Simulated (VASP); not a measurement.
A slab of WSe$_{2}$ (9 atoms) lies on a slab of Pd (16 atoms), which is strained to the upper slab's lattice; vacuum lies outside, and all atoms relax. 3 lateral placings were started, but they differ only by lattice vectors of the two layers and so are one and the same registry. The work of adhesion counts from the two slabs relaxed apart in the same cell; bare or polar faces keep loose bonds or charge there, which raises it. Level of theory: PBE GGA with D3 dispersion (Becke-Johnson damping), VASP's PBE PAW potentials (set 64) (plane waves; VASP). Settings: PREC = Normal, LREAL = Auto, 350 eV cut-off, 5×5×1 Γ-centred mesh, first-order Methfessel-Paxton smearing of 0.10 eV, potentials Pd W Se.

The placing of lowest energy ends as:

```xyz
25
Lattice="5.6811 0.0000 0.0000 -2.8406 4.9200 0.0000 0.0000 0.0000 27.9814" Properties=species:S:1:pos:R:3 pbc="T T T"
Pd     0.0000     0.0000     7.7930
Pd     0.0117     1.6410     9.9932
Pd     1.4403     0.7918    12.1591
Pd     0.0000     0.0000    14.3593
Pd     4.2611     2.4573     7.7840
Pd    -1.4253     4.0893     9.9932
Pd     0.0000     3.2800    12.1498
Pd     4.2390     2.4929    14.3725
Pd     2.8381     0.0011     7.7840
Pd     2.8406     1.6400     9.9945
Pd     4.2752     0.8515    12.1591
Pd     2.8800     0.0025    14.3725
Pd     1.4225     2.4616     7.7840
Pd     1.4136     4.1097     9.9932
Pd     2.8061     3.2767    12.1591
Pd     1.4027     2.4246    14.3725
W      1.8949     0.0007    18.4443
W      1.8937     3.2786    18.4443
W      4.7331     1.6407    18.4443
Se     0.9474     1.6413    20.1274
Se     0.9456     1.6389    16.7497
Se     0.9455     4.9198    20.1274
Se     0.9485     4.9195    16.7497
Se    -1.8929     3.2789    20.1274
Se    -1.8941     3.2817    16.7497
```

Give the work of adhesion of this placing.

1.56 J/m². The other two placings repeat the same registry, so their agreement only checks the relaxation and doesn't tell how much the placing matters. This is a chemically bonded contact.
```tsv
placing	work of adhesion (J/m²)	distance between the slabs (Å)	work function on the WSe2 side (eV)	on the Pd side (eV)
1	1.56	2.38	4.49	5.20
2	1.56	2.38	4.49	5.20
3	1.56	2.39	4.50	5.20
```

Runs of the series that failed, ran out of time, didn't relax or are held back are left out.
